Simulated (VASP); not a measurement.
Calculation: optB86b-vdW, VASP's PBE PAW potentials (set 64) (plane waves; VASP 6.6.1).

The input files of a VASP run:

### KPOINTS
```
Automatic mesh
0
G
  5 5 3
```

### POSCAR
```
PbI2
1
    2.2712606405    -3.9339389835    -0.0000000000
    2.2712606405     3.9339389835    -0.0000000000
   -0.0000000000    -0.0000000000     6.9582270151
Pb I
1 2
Direct
  1.0000000000   0.0000000000   0.0000000000
  0.3333330000   0.6666670000   0.2674998638
  0.6666670000   0.3333330000   0.7325001362
```

**INCAR**
```
AGGAC = 0.0
ALGO = Normal
EDIFF = 1E-6
EDIFFG = -0.02
ENCUT = 520
GGA = MK
IBRION = 2
ISIF = 3
ISMEAR = 0
LASPH = T
LCHARG = F
LMAXMIX = 4
LREAL = F
LUSE_VDW = T
LWAVE = F
NELM = 100
NSW = 60
PARAM1 = 0.1234
PARAM2 = 1.0
PREC = Accurate
SIGMA = 0.05
SYSTEM = PbI2
```

POTCAR, in this order: Pb_d I (PBE.64 set). Program: vasp_std.

Question: What will the output report for the number of irreducible k-points (NKPTS), largest plane-wave count, number of space-group operations, FFT grid (NGX, NGY, NGZ)?

Answer: 
```json
{
 "number of irreducible k-points (NKPTS)": "12",
 "largest_plane_wave_count": "3392",
 "number_of_space_group_operations": "12",
 "FFT grid (NGX, NGY, NGZ)": "36 × 36 × 54"
}
```

The compound is PbI2 in the 1T layered structure. This run relaxes it. Symmetry was kept, so distortions that lower it aren't found. The start is the result of an earlier pass.
